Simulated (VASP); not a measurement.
Calculation: PBE GGA with D3 dispersion (Becke-Johnson damping), VASP's PBE PAW potentials (set 64) (plane waves; VASP).

VASP ran on this input.

INCAR:
```
SYSTEM = MoSe2 monolayer
PREC = Accurate; ENCUT = 400; LREAL = .FALSE.
LASPH = .TRUE.; ISYM = 0
EDIFF = 1E-6; NELM = 100; ALGO = Normal
LMAXMIX = 4
ISMEAR = 0; SIGMA = 0.05
GGA = PE; IVDW = 12
ISIF = 2
LWAVE = .FALSE.; LCHARG = .FALSE.; LORBIT = 11
LVHAR = .TRUE.
DIPOL = 0.5 0.5 0.5
LDIPOL = .TRUE.; IDIPOL = 3
```

POSCAR:
```
MoSe2 monolayer
1
    3.2195295944     0.0000000000     0.0000000000
   -1.6097647972     2.7881948282     0.0000000000
    0.0000000000     0.0000000000    19.3920800014
Mo Se
1 2
Direct
  0.6666670000   0.3333330000   0.5000000000
  0.3333330000   0.6666670000   0.5876870838
  0.3333330000   0.6666670000   0.4123129162
```

**KPOINTS**
```
K-points
0
Gamma
12 12 1
```

KPOINTS_OPT:
```
k-points along high-symmetry lines
15
Line-mode
Reciprocal
  0.000000   0.000000   0.000000 ! GAMMA
  0.500000   0.000000   0.000000 ! M

  0.500000   0.000000   0.000000 ! M
  0.333333   0.333333   0.000000 ! K

  0.333333   0.333333   0.000000 ! K
  0.000000   0.000000   0.000000 ! GAMMA
```

POTCAR, in this order: Mo_sv Se (PBE.64 set). Program: vasp_std.

What VASP printed:

OSZICAR:
```
       N       E                     dE             d eps       ncg     rms          rms(c)
DAV:   1     0.128824521581E+03    0.12882E+03   -0.12545E+04  3628   0.998E+02
DAV:   2    -0.126391889398E+02   -0.14146E+03   -0.13988E+03  3487   0.228E+02
DAV:   3    -0.207645231215E+02   -0.81253E+01   -0.80956E+01  3397   0.511E+01
DAV:   4    -0.208623835930E+02   -0.97860E-01   -0.97569E-01  3336   0.574E+00
DAV:   5    -0.208638730740E+02   -0.14895E-02   -0.14874E-02  3244   0.671E-01    0.186E+01
DAV:   6    -0.202673218899E+02    0.59655E+00   -0.75988E+00  2786   0.178E+01    0.539E+00
DAV:   7    -0.201483785237E+02    0.11894E+00   -0.56387E+00  2761   0.132E+01    0.514E+00
DAV:   8    -0.199096646423E+02    0.23871E+00   -0.12558E+00  2710   0.683E+00    0.105E+00
DAV:   9    -0.199078869274E+02    0.17777E-02   -0.59576E-02  3086   0.150E+00    0.750E-01
DAV:  10    -0.199050492332E+02    0.28377E-02   -0.10990E-02  2899   0.733E-01    0.186E-01
DAV:  11    -0.199045099180E+02    0.53932E-03   -0.76171E-04  3291   0.174E-01    0.715E-02
DAV:  12    -0.199043790494E+02    0.13087E-03   -0.22307E-04  3253   0.620E-02    0.345E-02
DAV:  13    -0.199044307832E+02   -0.51734E-04   -0.33242E-04  3132   0.802E-02    0.208E-02
DAV:  14    -0.199046913789E+02   -0.26060E-03   -0.57757E-05  3174   0.474E-02    0.186E-02
DAV:  15    -0.199047454993E+02   -0.54120E-04   -0.90829E-06  2891   0.159E-02    0.126E-02
DAV:  16    -0.199047947874E+02   -0.49288E-04   -0.51826E-06  2709   0.123E-02    0.237E-03
DAV:  17    -0.199048100214E+02   -0.15234E-04   -0.19615E-06  2618   0.568E-03    0.399E-03
DAV:  18    -0.199048245439E+02   -0.14523E-04   -0.21229E-06  2399   0.434E-03    0.230E-03
DAV:  19    -0.199048404479E+02   -0.15904E-04   -0.63332E-07  2042   0.230E-03    0.121E-03
DAV:  20    -0.199048547855E+02   -0.14338E-04   -0.98530E-07  2456   0.306E-03    0.125E-03
DAV:  21    -0.199048589644E+02   -0.41789E-05   -0.21162E-07  2153   0.140E-03    0.624E-04
DAV:  22    -0.199048602646E+02   -0.13002E-05   -0.72811E-08  1783   0.891E-04    0.105E-04
DAV:  23    -0.199048605000E+02   -0.23541E-06   -0.10655E-08  1330   0.312E-04
   1 F= -.20984302E+02 E0= -.20984302E+02  d E =-.533059E-18
       N       E                     dE             ncg
```

**OUTCAR**
```
------------------------ aborting loop because EDIFF is reached ----------------------------------------
 Edisp (eV)   -1.07944
  FORCE on cell =-STRESS in cart. coord.  units (eV):
  Direction    XX          YY          ZZ          XY          YZ          ZX
  --------------------------------------------------------------------------------------
  Total       1.55262     1.55263    -0.13319     0.00002    -0.00000     0.00000
  in kB      14.29009    14.29024    -1.22589     0.00021    -0.00000     0.00000
  external pressure =        9.12 kB  Pullay stress =        0.00 kB
  volume of cell :      174.08
      direct lattice vectors                 reciprocal lattice vectors
     3.219529594  0.000000000  0.000000000     0.310604382  0.179327497  0.000000000
    -1.609764797  2.788194828  0.000000000     0.000000000  0.358654994  0.000000000
     0.000000000  0.000000000 19.392080001     0.000000000  0.000000000  0.051567444
 POSITION                                       TOTAL-FORCE (eV/Angst)
 -----------------------------------------------------------------------------------
      1.60977      0.92940      9.69604        -0.000058      0.000032     -0.000002
     -0.00000      1.85880     11.39647         0.000029     -0.000016     -0.000563
     -0.00000      1.85880      7.99561         0.000029     -0.000016      0.000565
 -----------------------------------------------------------------------------------
    total drift:                               -0.000000      0.000000      0.000000
  FREE ENERGIE OF THE ION-ELECTRON SYSTEM (eV)
  ---------------------------------------------------
  free  energy   TOTEN  =       -20.9843019355 eV

  energy  without entropy=      -20.9843019355  energy(sigma->0) =      -20.98430194

 total charge

# of ion       s       p       d       tot
------------------------------------------
    1        2.277   6.196   3.977  12.451
    2        1.479   2.339   0.066   3.884
    3        1.479   2.339   0.066   3.884
--------------------------------------------------
tot          5.236  10.874   4.109  20.219
```
(Selected blocks of OUTCAR.)

**OUTCAR**
```
 val. band max:       -1.2692594755   @ k =   0.3333   0.3333   0.0000

 cond. band min:       0.2096271977   @ k =  -0.3333   0.1667   0.0000


 Fermi energy:        -0.9767236194

 k-point     1 :       0.0000    0.0000    0.0000
  band No.  band energies     occupation
      1     -62.0432      2.00000
      2     -36.2547      2.00000
      3     -35.9856      2.00000
      4     -35.9856      2.00000
      5     -15.7519      2.00000
      6     -14.7809      2.00000
      7      -6.9151      2.00000
      8      -3.4673      2.00000
      9      -3.2504      2.00000
     10      -3.2504      2.00000
     11      -2.2211      2.00000
     12      -2.2210      2.00000
     13      -1.8772      2.00000
     14       1.8195      0.00000
     15       1.8195      0.00000
     16       2.0114      0.00000
     17       2.0114      0.00000

 k-point     2 :       0.0833    0.0000    0.0000
  band No.  band energies     occupation
      1     -62.0410      2.00000
      2     -36.2502      2.00000
      3     -36.0082      2.00000
      4     -35.9908      2.00000
      5     -15.6468      2.00000
      6     -14.7198      2.00000
      7      -6.7857      2.00000
      8      -3.6780      2.00000
      9      -3.5163      2.00000
     10      -3.1444      2.00000
     11      -2.3915      2.00000
     12      -2.1823      2.00000
     13      -1.8794      2.00000
     14       1.5076      0.00000
     15       1.5098      0.00000
     16       1.8521      0.00000
     17       1.9624      0.00000

 k-point     3 :       0.0000    0.0833    0.0000
  band No.  band energies     occupation
      1     -62.0410      2.00000
      2     -36.2502      2.00000
      3     -36.0082      2.00000
      4     -35.9908      2.00000
      5     -15.6468      2.00000
      6     -14.7198      2.00000
      7      -6.7857      2.00000
      8      -3.6780      2.00000
      9      -3.5163      2.00000
     10      -3.1444      2.00000
     11      -2.3915      2.00000
...
```

The cell holds a wide vacuum, so values per volume refer to the whole cell.

The cell is a sheet with vacuum, built from a generated structure.
